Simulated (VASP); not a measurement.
Given:

```
CELL_PARAMETERS angstrom
      1.50500    -2.60674     0.00000
      1.50500     2.60674     0.00000
      0.00000     0.00000     3.26000
ATOMIC_POSITIONS crystal
  Al 0.00000 0.00000 0.00000
  B  0.33333 0.66667 0.50000
  B  0.66667 0.33333 0.50000
```

These are PBE GGA, VASP's PBE PAW potentials (set 64) (plane waves; VASP) values and carry that method's errors. Run with 425 eV cut-off, 11×11×9 Γ-centred mesh, first-order Methfessel-Paxton smearing of 0.10 eV, potentials Al B.

### Question
Estimate the energy per atom (σ→0), band gap (on the k-mesh) with the smallest direct gap where there is one.

### Answer

| Item | Result |
|---|---|
| band gap (on the k-mesh) | none (metal, semimetal or under 0.01 eV) |
| energy per atom (σ→0) | -5.759 eV/atom |

The compound is AlB2 in the AlB2 type structure. The cell was not relaxed at this level. The run is one of a series of settings (ENCUT = 425 against the base run), some of them coarse on purpose. The electron count is odd and the run is not spin-polarised, which forces a metal.
